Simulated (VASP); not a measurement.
Level of theory: r2SCAN meta-GGA, VASP's PBE PAW potentials (set 64) (plane waves; VASP). Each cell was relaxed at this level, without spin-orbit coupling.

### Question
Which of these comes out without a gap?
(A) PtS2, P-3m1 (164)
(B) Mg3Sb2, P-3m1 (164)
(C) Lu, P6_3/mmc (194)
(D) PbTe, Fm-3m (225)

### Answer
C, Lu, P6_3/mmc (194). The others have gaps of 1.36 eV (PtS2, P-3m1 (164)), 0.56 eV (Mg3Sb2, P-3m1 (164)), 1.09 eV (PbTe, Fm-3m (225)).
